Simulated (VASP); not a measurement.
# A VASP study of LaCrSb3 (LDA + U): structure first, properties next, part 4 of 10

Aim: relax LaCrSb3 with LDA + U, compute its properties on that cell and hold them against experiment. The start is a computed cell from the Materials Project.

VASP 6.6.1; LDA, DFT+U (Cr d 4 eV), spin-polarised from a ferromagnetic start; plane waves and PAW (La, Cr_pv, Sb).

Still holding for the runs below: The magnetic state follows from one typed start and may not be the lowest. The k-mesh is coarse for a metal. A U on the itinerant d states of such a compound is hard to justify; it moves the bands at the Fermi level and favours large moments.

So far, largest spin moment in the PAW sphere (μB): step 2 (relaxing cell and atoms (LDA + U)) 3.73.

### Step 4. Density, ELF and potential (LDA + U)

The relaxed cell gets a fresh self-consistent run, on a basis set for its own volume, to fix the density and to check the remaining stress.

File INCAR:

```
SYSTEM = LaCrSb3
PREC = Accurate
ENCUT = 400
EDIFF = 1E-06
NELM = 150
ISMEAR = 0
SIGMA = 0.05
LREAL = .FALSE.
ALGO = Normal
GGA = CA
NBANDS = 113
ISPIN = 2
MAGMOM = 0 0 0 0 3 3 3 3 0 0 0 0 0 0 0 0 0 0 0 0
LDAU = .TRUE.
LDAUTYPE = 2
LDAUL = -1 2 -1
LDAUU = 0 4 0
LDAUJ = 0 0 0
LDAUPRINT = 1
LASPH = .TRUE.
LMAXMIX = 6
AMIX = 0.2
BMIX = 1E-04
AMIX_MAG = 0.8
BMIX_MAG = 1E-04
LORBIT = 11
LWAVE = .FALSE.
LCHARG = .TRUE.
NCORE = 4
ISIF = 2
LELF = .TRUE.
LVHAR = .TRUE.
```

File POSCAR:

```
LaCrSb3
1.0
   13.2134181237      0.0000000000      0.0000000000
    0.0000000000      6.0351469925      0.0000000000
    0.0000000000      0.0000000000      6.3023428545
La Cr Sb
4 4 12
Direct
    0.6918619891      0.5001707157      0.2500000000
    0.3081380109      0.4998292843      0.7500000000
    0.6918619891      0.9998292843      0.7500000000
    0.3081380109      0.0001707157      0.2500000000
    0.0932577550      0.7500000000      0.5000000000
    0.9067422450      0.2500000000      0.0000000000
    0.9067422450      0.2500000000      0.5000000000
    0.0932577550      0.7500000000      0.0000000000
    0.9331496222      0.6262861678      0.2500000000
    0.0668503778      0.3737138322      0.7500000000
    0.9331496222      0.8737138322      0.7500000000
    0.0668503778      0.1262861678      0.2500000000
    0.7718095287      0.9932486428      0.2500000000
    0.2281904713      0.0067513472      0.7500000000
    0.7718095287      0.5067513572      0.7500000000
    0.2281904713      0.4932486528      0.2500000000
    0.4990425953      0.7500000000      0.5000000000
    0.5009574047      0.2500000000      0.0000000000
    0.5009574047      0.2500000000      0.5000000000
    0.4990425953      0.7500000000      0.0000000000
```

File KPOINTS:

```
Automatic mesh
0
Gamma
2 3 3
0 0 0
```

The projector-augmented-wave data sets are La, Cr_pv and Sb (LDA family, release 64).

The run is started by

```sh
> mpirun -np 8 vasp_std
```

Output:

```text
[banner, memory and clock lines left out]
running    8 mpi-ranks, on    1 nodes
 distrk:  each k-point on    8 cores,    1 groups
 distr:  one band on    4 cores,    2 groups

 POSCAR found type information on POSCAR LaCrSb
 POSCAR found :  3 types and      20 ions
 [... a notice as in an earlier step ...]

 LDA part: xc-table for (Slater(with rela. corr.)+CA(PZ))
 , standard interpolation
|                                                                             |
|           W    W    AA    RRRRR   N    N  II  N    N   GGGG   !!!           |
|           W    W   A  A   R    R  NN   N  II  NN   N  G    G  !!!           |
|           W    W  A    A  R    R  N N  N  II  N N  N  G       !!!           |
|           W WW W  AAAAAA  RRRRR   N  N N  II  N  N N  G  GGG   !            |
|           WW  WW  A    A  R   R   N   NN  II  N   NN  G    G                |
|           W    W  A    A  R    R  N    N  II  N    N   GGGG   !!!           |
|                                                                             |
|     The number of bands has been changed from the values supplied in        |
|     The orbitals not found in the WAVECAR file will be initialized with     |
|     random numbers, which is usually adequate. For correlated               |
|     calculations, however, you should redo the groundstate calculation.     |
|     I found NBANDS = 113. Now, NBANDS = 114.                                |
|                                                                             |

 POSCAR, INCAR and KPOINTS ok, starting setup
 FFT: planning ... GRIDC
 FFT: planning ... GRID_SOFT
 FFT: planning ... GRID
 WAVECAR not read
 entering main loop
       N       E                     dE             d eps       ncg     rms          rms(c)
DAV:   1     0.155589681213E+04    0.15559E+04   -0.47361E+04  3920   0.126E+03
DAV:   2     0.201402512919E+03   -0.13545E+04   -0.12543E+04  3928   0.357E+02
DAV:   3    -0.786901577201E+02   -0.28009E+03   -0.25339E+03  4128   0.162E+02
DAV:   4    -0.120754525846E+03   -0.42064E+02   -0.37328E+02  5822   0.589E+01
DAV:   5    -0.125430374350E+03   -0.46758E+01   -0.44472E+01  6864   0.212E+01    0.383E+01
DAV:   6    -0.238947633048E+03   -0.11352E+03   -0.75287E+02  5872   0.803E+01    0.811E+01
DAV:   7    -0.106376236547E+03    0.13257E+03   -0.28113E+02  6270   0.708E+01    0.330E+01
DAV:   8    -0.116238606038E+03   -0.98624E+01   -0.99218E+01  6224   0.313E+01    0.176E+01
DAV:   9    -0.118594330390E+03   -0.23557E+01   -0.10030E+01  6848   0.993E+00    0.144E+01
DAV:  10    -0.120501294491E+03   -0.19070E+01   -0.41796E+00  6264   0.560E+00    0.887E+00
DAV:  11    -0.120595593163E+03   -0.94299E-01   -0.45360E+00  5800   0.526E+00    0.719E+00
DAV:  12    -0.119969201397E+03    0.62639E+00   -0.20371E+00  6016   0.424E+00    0.934E+00
DAV:  13    -0.120375518292E+03   -0.40632E+00   -0.32369E-01  6656   0.233E+00    0.636E+00
DAV:  14    -0.120438373434E+03   -0.62855E-01   -0.11322E-01  6264   0.975E-01    0.457E+00
DAV:  15    -0.120541379172E+03   -0.10301E+00   -0.20969E-01  5688   0.137E+00    0.180E+00
DAV:  16    -0.120545205917E+03   -0.38267E-02   -0.45444E-02  6176   0.700E-01    0.117E+00
DAV:  17    -0.120545413695E+03   -0.20778E-03   -0.50699E-03  6424   0.234E-01    0.813E-01
DAV:  18    -0.120545054821E+03    0.35887E-03   -0.19603E-03  6632   0.141E-01    0.647E-01
DAV:  19    -0.120544556127E+03    0.49869E-03   -0.15167E-03  6008   0.118E-01    0.394E-01
DAV:  20    -0.120544485746E+03    0.70381E-04   -0.10772E-03  6096   0.877E-02    0.145E-01
DAV:  21    -0.120544477824E+03    0.79224E-05   -0.22103E-04  6184   0.496E-02    0.866E-02
DAV:  22    -0.120544475397E+03    0.24262E-05   -0.41404E-05  6424   0.207E-02    0.535E-02
DAV:  23    -0.120544475227E+03    0.17065E-06   -0.23137E-05  5648   0.182E-02    0.178E-02
DAV:  24    -0.120544475681E+03   -0.45397E-06   -0.33709E-06  4288   0.837E-03
   1 F= -.12054448E+03 E0= -.12053983E+03  d E =-.929917E-02  mag=    14.9547
```

Elapsed: 1.9 min, on 8 MPI ranks of Intel Xeon 6975P-C (Granite Rapids), shared host; peak memory 1.6 GiB; 15 min of CPU time.

From OUTCAR (step 4):

```text
 Found      8 irreducible k-points:

   k-points           NKPTS =      8   k-points in BZ     NKDIM =      8   number of bands    NBANDS=    114

   NELECT =     152.0000    total number of electrons

atom =   5  type =  2  l = 2

 onsite density matrix

spin component  1

  0.8101 -0.0000  0.0000 -0.0593  0.0000
 -0.0000  0.7557 -0.0040 -0.0000 -0.0635
  0.0000 -0.0040  0.8634  0.0000  0.0095
 -0.0593 -0.0000  0.0000  0.7425  0.0000
  0.0000 -0.0635  0.0095  0.0000  0.8055

spin component  2

  0.0596 -0.0000  0.0000  0.0312 -0.0000
 -0.0000  0.0652  0.0063 -0.0000  0.0329
  0.0000  0.0063  0.0342  0.0000  0.0009
  0.0312 -0.0000  0.0000  0.0768  0.0000
 -0.0000  0.0329  0.0009  0.0000  0.0474

 occupancies and eigenvectors

  o =  0.0214  v =  0.0000  0.0000  0.0000  0.0000  0.0000  0.0000  0.6053 -0.2420  0.0000 -0.7583      0.0000  0.0000  0.0000  0.0000  0.0000  0.0000  0.0000  0.0000  0.0000  0.0000
  o =  0.0344  v =  0.0000  0.0000  0.0000  0.0000  0.0000  0.0000  0.0714  0.9653 -0.0000 -0.2510      0.0000  0.0000  0.0000  0.0000  0.0000  0.0000  0.0000  0.0000  0.0000  0.0000
  o =  0.0359  v =  0.0000  0.0000  0.0000  0.0000  0.0000 -0.7959  0.0000  0.0000  0.6055 -0.0000      0.0000  0.0000  0.0000  0.0000  0.0000  0.0000  0.0000  0.0000  0.0000  0.0000
  o =  0.0910  v =  0.0000  0.0000  0.0000  0.0000  0.0000  0.0000  0.7928  0.0978 -0.0000  0.6016      0.0000  0.0000  0.0000  0.0000  0.0000  0.0000  0.0000  0.0000  0.0000  0.0000
  o =  0.1005  v =  0.0000  0.0000  0.0000  0.0000  0.0000  0.6055  0.0000  0.0000  0.7959 -0.0000      0.0000  0.0000  0.0000  0.0000  0.0000  0.0000  0.0000  0.0000  0.0000  0.0000
  o =  0.7080  v = -0.5026  0.0000 -0.0000 -0.8645  0.0000  0.0000  0.0000  0.0000  0.0000  0.0000      0.0000  0.0000  0.0000  0.0000  0.0000  0.0000  0.0000  0.0000  0.0000  0.0000
  o =  0.7123  v = -0.0000 -0.8254  0.0134 -0.0000 -0.5643  0.0000  0.0000  0.0000  0.0000  0.0000      0.0000  0.0000  0.0000  0.0000  0.0000  0.0000  0.0000  0.0000  0.0000  0.0000
  o =  0.8437  v =  0.0000  0.5073  0.4561 -0.0000 -0.7312  0.0000  0.0000  0.0000  0.0000  0.0000      0.0000  0.0000  0.0000  0.0000  0.0000  0.0000  0.0000  0.0000  0.0000  0.0000
  o =  0.8446  v =  0.8645 -0.0000 -0.0000 -0.5026  0.0000  0.0000  0.0000  0.0000  0.0000  0.0000      0.0000  0.0000  0.0000  0.0000  0.0000  0.0000  0.0000  0.0000  0.0000  0.0000
  o =  0.8686  v = -0.0000  0.2476 -0.8898  0.0000 -0.3833  0.0000  0.0000  0.0000  0.0000  0.0000      0.0000  0.0000  0.0000  0.0000  0.0000  0.0000  0.0000  0.0000  0.0000  0.0000

atom =   6  type =  2  l = 2

 onsite density matrix

spin component  1

  0.8101  0.0000 -0.0000  0.0593 -0.0000
  0.0000  0.7557  0.0040 -0.0000  0.0635
 -0.0000  0.0040  0.8634 -0.0000  0.0095
  0.0593 -0.0000 -0.0000  0.7425 -0.0000
 -0.0000  0.0635  0.0095 -0.0000  0.8055

spin component  2

  0.0596  0.0000  0.0000 -0.0312 -0.0000
  0.0000  0.0652 -0.0063  0.0000 -0.0329
  0.0000 -0.0063  0.0342 -0.0000  0.0009
 -0.0312  0.0000 -0.0000  0.0768 -0.0000
 -0.0000 -0.0329  0.0009 -0.0000  0.0474

 occupancies and eigenvectors

  o =  0.0214  v =  0.0000  0.0000  0.0000  0.0000  0.0000  0.0000 -0.6053 -0.2420  0.0000 -0.7583      0.0000  0.0000  0.0000  0.0000  0.0000  0.0000  0.0000  0.0000  0.0000  0.0000
  o =  0.0344  v =  0.0000  0.0000  0.0000  0.0000  0.0000 -0.0000  0.0714 -0.9653 -0.0000  0.2510      0.0000  0.0000  0.0000  0.0000  0.0000  0.0000  0.0000  0.0000  0.0000  0.0000
  o =  0.0359  v =  0.0000  0.0000  0.0000  0.0000  0.0000 -0.7959 -0.0000  0.0000 -0.6055 -0.0000      0.0000  0.0000  0.0000  0.0000  0.0000  0.0000  0.0000  0.0000  0.0000  0.0000
  o =  0.0910  v =  0.0000  0.0000  0.0000  0.0000  0.0000  0.0000  0.7928 -0.0978 -0.0000 -0.6016      0.0000  0.0000  0.0000  0.0000  0.0000  0.0000  0.0000  0.0000  0.0000  0.0000
  o =  0.1005  v =  0.0000  0.0000  0.0000  0.0000  0.0000 -0.6055  0.0000 -0.0000  0.7959 -0.0000      0.0000  0.0000  0.0000  0.0000  0.0000  0.0000  0.0000  0.0000  0.0000  0.0000
  o =  0.7080  v =  0.5026 -0.0000 -0.0000 -0.8645  0.0000  0.0000  0.0000  0.0000  0.0000  0.0000      0.0000  0.0000  0.0000  0.0000  0.0000  0.0000  0.0000  0.0000  0.0000  0.0000
  o =  0.7123  v =  0.0000  0.8254  0.0134 -0.0000 -0.5643  0.0000  0.0000  0.0000  0.0000  0.0000      0.0000  0.0000  0.0000  0.0000  0.0000  0.0000  0.0000  0.0000  0.0000  0.0000
  o =  0.8437  v =  0.0000  0.5073 -0.4561  0.0000  0.7312  0.0000  0.0000  0.0000  0.0000  0.0000      0.0000  0.0000  0.0000  0.0000  0.0000  0.0000  0.0000  0.0000  0.0000  0.0000
  o =  0.8446  v =  0.8645 -0.0000  0.0000  0.5026 -0.0000  0.0000  0.0000  0.0000  0.0000  0.0000      0.0000  0.0000  0.0000  0.0000  0.0000  0.0000  0.0000  0.0000  0.0000  0.0000
  o =  0.8686  v =  0.0000 -0.2476 -0.8898  0.0000 -0.3833  0.0000  0.0000  0.0000  0.0000  0.0000      0.0000  0.0000  0.0000  0.0000  0.0000  0.0000  0.0000  0.0000  0.0000  0.0000

atom =   7  type =  2  l = 2

 onsite density matrix

spin component  1

  0.8101 -0.0000  0.0000 -0.0593 -0.0000
 -0.0000  0.7557 -0.0040 -0.0000 -0.0635
  0.0000 -0.0040  0.8634  0.0000  0.0095
 -0.0593 -0.0000  0.0000  0.7425  0.0000
 -0.0000 -0.0635  0.0095  0.0000  0.8055

spin component  2

  0.0596 -0.0000 -0.0000  0.0312 -0.0000
 -0.0000  0.0652  0.0063  0.0000  0.0329
 -0.0000  0.0063  0.0342  0.0000  0.0009
[...]
o =  0.7123  v = -0.0000  0.8254  0.0134  0.0000 -0.5643  0.0000  0.0000  0.0000  0.0000  0.0000      0.0000  0.0000  0.0000  0.0000  0.0000  0.0000  0.0000  0.0000  0.0000  0.0000
  o =  0.8437  v = -0.0000  0.5073 -0.4561 -0.0000  0.7312  0.0000  0.0000  0.0000  0.0000  0.0000      0.0000  0.0000  0.0000  0.0000  0.0000  0.0000  0.0000  0.0000  0.0000  0.0000
  o =  0.8446  v =  0.8645  0.0000 -0.0000  0.5026  0.0000  0.0000  0.0000  0.0000  0.0000  0.0000      0.0000  0.0000  0.0000  0.0000  0.0000  0.0000  0.0000  0.0000  0.0000  0.0000
  o =  0.8686  v = -0.0000 -0.2476 -0.8898 -0.0000 -0.3833  0.0000  0.0000  0.0000  0.0000  0.0000      0.0000  0.0000  0.0000  0.0000  0.0000  0.0000  0.0000  0.0000  0.0000  0.0000

 E-fermi :   8.6001

 spin component 1
 k-point     1 :       0.0000    0.0000    0.0000
  band No.  band energies     occupation
    ...
     77       7.1328      1.00000
     78       7.2363      1.00000
     79       7.2623      1.00000
     80       7.5707      1.00000
     81       8.4087      1.00000
     82       8.7832      0.00000
     83       9.0096      0.00000
     84       9.0160      0.00000
     85       9.2461      0.00000
     86       9.3273      0.00000
    ...

 k-point     2 :       0.5000    0.0000    0.0000
  band No.  band energies     occupation
    ...
     77       7.1773      1.00000
     78       7.2245      1.00000
     79       7.3481      1.00000
     80       7.4492      1.00000
     81       8.4712      0.99987
     82       8.7764      0.00000
     83       8.8105      0.00000
     84       9.1300      0.00000
     85       9.2897      0.00000
     86       9.3682      0.00000
    ...

 k-point     3 :       0.0000    0.3333    0.0000
  band No.  band energies     occupation
    ...
     80       7.6279      1.00000
     81       8.1423      1.00000
     82       8.1578      1.00000
     83       8.1845      1.00000
     84       8.4779      0.99973
     85       9.1319      0.00000
     86       9.1875      0.00000
     87       9.2180      0.00000
     88       9.7322      0.00000
     89       9.9234      0.00000
    ...

 k-point     4 :       0.5000    0.3333    0.0000
  band No.  band energies     occupation
    ...
     80       7.5927      1.00000
     81       8.0309      1.00000
     82       8.1627      1.00000
     83       8.2650      1.00000
     84       8.5513      0.91625
     85       9.0978      0.00000
     86       9.1453      0.00000
     87       9.1841      0.00000
     88       9.6430      0.00000
     89       9.6731      0.00000
    ...

  Total       -0.0974769     -0.0107371     -0.0349691      0.0000000      0.0000000      0.0000000
  in kB       -0.3107474     -0.0342290     -0.1114782      0.0000000      0.0000000      0.0000000
  external PRESSURE =      -0.1521515 kB  Pullay stress =       0.0000000 kB

 POSITION                                       TOTAL-FORCE (eV/Angst)
 -----------------------------------------------------------------------------------
      9.14186      3.01860      1.57559        -0.002500      0.003814      0.000000
      4.07156      3.01654      4.72676         0.002500     -0.003814      0.000000
      9.14186      6.03412      4.72676        -0.002500     -0.003814      0.000000
      4.07156      0.00103      1.57559         0.002500      0.003814     -0.000000
      1.23225      4.52636      3.15117         0.003259     -0.000000      0.000000
     11.98116      1.50879      0.00000        -0.003259      0.000000      0.000000
     11.98116      1.50879      3.15117        -0.003259      0.000000      0.000000
      1.23225      4.52636      0.00000         0.003259      0.000000      0.000000
     12.33010      3.77973      1.57559         0.000442      0.001512     -0.000000
      0.88332      2.25542      4.72676        -0.000442     -0.001512      0.000000
     12.33010      5.27299      4.72676         0.000442     -0.001512      0.000000
      0.88332      0.76216      1.57559        -0.000442      0.001512     -0.000000
     10.19824      5.99440      1.57559        -0.006543      0.003159      0.000000
      3.01518      0.04075      4.72676         0.006543     -0.003159     -0.000000
     10.19824      3.05832      4.72676        -0.006543     -0.003159      0.000000
      3.01518      2.97683      1.57559         0.006543      0.003159     -0.000000
      6.59406      4.52636      3.15117        -0.000462     -0.000000      0.000000
      6.61936      1.50879      0.00000         0.000462      0.000000      0.000000
      6.61936      1.50879      3.15117         0.000462      0.000000      0.000000
      6.59406      4.52636      0.00000        -0.000462     -0.000000      0.000000
 -----------------------------------------------------------------------------------
    total drift:                               -0.000008      0.000000      0.000000

  FREE ENERGIE OF THE ION-ELECTRON SYSTEM (eV)
  ---------------------------------------------------
  free  energy   TOTEN  =      -120.5444756807 eV

  energy  without entropy=     -120.5351765149  energy(sigma->0) =     -120.53982610

 total charge
# of ion       s       p       d       f       tot
--------------------------------------------------
    1        2.027   5.628   0.782   0.158   8.596
    2        2.027   5.628   0.782   0.158   8.596
    3        2.027   5.628   0.782   0.158   8.596
    4        2.027   5.628   0.782   0.158   8.596
    5        0.254   6.209   4.236   0.000  10.699
    6        0.254   6.209   4.236   0.000  10.699
    7        0.254   6.209   4.236   0.000  10.699
    8        0.254   6.209   4.236   0.000  10.699
    9        1.174   1.277   0.046   0.000   2.498
   10        1.174   1.277   0.046   0.000   2.498
   11        1.174   1.277   0.046   0.000   2.498
   12        1.174   1.277   0.046   0.000   2.498
   13        1.145   1.359   0.026   0.000   2.531
   14        1.145   1.359   0.026   0.000   2.531
   15        1.145   1.359   0.026   0.000   2.531
   16        1.145   1.359   0.026   0.000   2.531
   17        1.186   1.255   0.034   0.000   2.475
   18        1.186   1.255   0.034   0.000   2.475
   19        1.186   1.255   0.034   0.000   2.475
   20        1.186   1.255   0.034   0.000   2.475
--------------------------------------------------
tot         23.150  62.915  20.494   0.634 107.193

[... 9 parts as in an earlier step ...]

[... 9 further parts left out ...]
```

With spin, VASP writes an ELF for each channel.

Numbers from this step:

* SCF cycles: 24
* bands: 114
* pressure: -0.01522 GPa

Valence electrons inside each PAW sphere by angular momentum. Sphere charges, by row:

```tsv
atom	s (e)	p (e)	d (e)	f (e)	tot (e)
La1	2.027	5.628	0.782	0.158	8.596
La2	2.027	5.628	0.782	0.158	8.596
La3	2.027	5.628	0.782	0.158	8.596
La4	2.027	5.628	0.782	0.158	8.596
Cr5	0.254	6.209	4.236	0	10.7
Cr6	0.254	6.209	4.236	0	10.7
Cr7	0.254	6.209	4.236	0	10.7
Cr8	0.254	6.209	4.236	0	10.7
Sb9	1.174	1.277	0.046	0	2.498
Sb10	1.174	1.277	0.046	0	2.498
Sb11	1.174	1.277	0.046	0	2.498
Sb12	1.174	1.277	0.046	0	2.498
Sb13	1.145	1.359	0.026	0	2.531
Sb14	1.145	1.359	0.026	0	2.531
Sb15	1.145	1.359	0.026	0	2.531
Sb16	1.145	1.359	0.026	0	2.531
Sb17	1.186	1.255	0.034	0	2.475
Sb18	1.186	1.255	0.034	0	2.475
Sb19	1.186	1.255	0.034	0	2.475
Sb20	1.186	1.255	0.034	0	2.475
```

Spin density in the ab plane at fractional z = 0.250, with atoms of La and Sb within 0.2 Å of it.

Ten even steps from '0' (-3.27 × 1e-2 e/Å³) to '9' (3.59 × 1e-2 e/Å³), each cell a mean:
```
2222223344455444444444444334553123433
3455554444464444444444444333443233332
3578865445555444444444444333444444322
2589975445555444444444444444444555420
0479864334555444444444445544444565540
0367642124555444444444445554444445771
1355420244554444444444444544443224651
1344311465444444444444445444433211221
2334322455433444444444444544443322322
3333333344333444444444444554444455543
2234444444334444444444444555445678864
1135554444444444444444445555444689963
0255554444455544444444445555433579862
0486444444455544444444445555321257752
0365323344445444444444444554431135542
1122112344445444444444444444662024442
```
Columns run along a (13.2 Å), rows up along b (6.0 Å). Atoms in or near the plane, at fractional coordinates: La at (0.69, 0.50), La at (0.31, 0.00), Sb at (0.93, 0.63), Sb at (0.07, 0.13), Sb at (0.77, 0.99), Sb at (0.23, 0.49).

ELF of up spins in the ab plane at fractional z = 0.250, with atoms of La and Sb within 0.2 Å of it. It is the smooth field of the valence electrons, not physical close to the nuclei.

Ten even steps from '0' (0.04) to '9' (0.86), each cell a mean:
```
4678762159867971011000015898767752101
2345431027999841123210004899988753221
3322221113687411344432001589998777765
6422223332221002455543100135666789988
8532235677641002345542112443225899888
8632357889984101233331158997314898778
7532468778996200011210389889723899778
5312477657997300000100498459932699887
3101367767997300001110499679831477775
2123468889996200122321279999511244543
4567778899973101234442125775211222223
7899987666421002355543101222233222225
8888997322343201345542101256776422237
8877997215899731233321002689988642247
8878996249989961111110014899878753246
6888984269846981000000015898667753124
```
Columns run along a (13.2 Å), rows up along b (6.0 Å). Atoms in or near the plane, at fractional coordinates: La at (0.69, 0.50), La at (0.31, 0.00), Sb at (0.93, 0.63), Sb at (0.07, 0.13), Sb at (0.77, 0.99), Sb at (0.23, 0.49).

ELF of down spins in the ab plane at fractional z = 0.250, with atoms of La and Sb within 0.2 Å of it. It is the smooth field of the valence electrons, not physical close to the nuclei.

Ten even steps from '0' (0.04) to '9' (0.86), each cell a mean:
```
5789984259867971011000016998667873112
3467753138999941122210014899888864333
6433332113677411344432002689988776677
9731235542221002455543100135666777889
9852368887531002345542112443224787789
9853589998874101223331158997314887568
8633699878886200011210389889723898678
6412688756897300000000498459933899887
4212588767998300001110499679832699876
3333578889997200122221279999511467654
6776678899974101234442125775212333345
9987777666531001355543101122345421258
9977786322343101345542100246788852369
9856886215899731233321002588899974369
8767996249989961111100014798789984258
7888996269846981000000015897568974125
```
Columns run along a (13.2 Å), rows up along b (6.0 Å). Atoms in or near the plane, at fractional coordinates: La at (0.69, 0.50), La at (0.31, 0.00), Sb at (0.93, 0.63), Sb at (0.07, 0.13), Sb at (0.77, 0.99), Sb at (0.23, 0.49).

In this run the pressure is -0.02 GPa, small enough to go on.

(Continued in part 5 of 10.)

[Lines on the potential files, build, host, timing and source positions are cut from VASP's logs without a mark.]

[Logs are printed without paths, hosts, clocks, repeated set-up lines and the standing remarks that a program may print on its own settings, such as how far it seeks lower states.]

[Hosts, paths, dates, database ids (printed as entryN), source tags and the programs' standing remarks are cut or masked in the printed files.]

[A measured line is paired with the nearest computed mode of its activity, which favours agreement.]

[In band tables of VASP the shares of atoms and orbitals are scaled to a sum of 1 inside the atoms' spheres.]
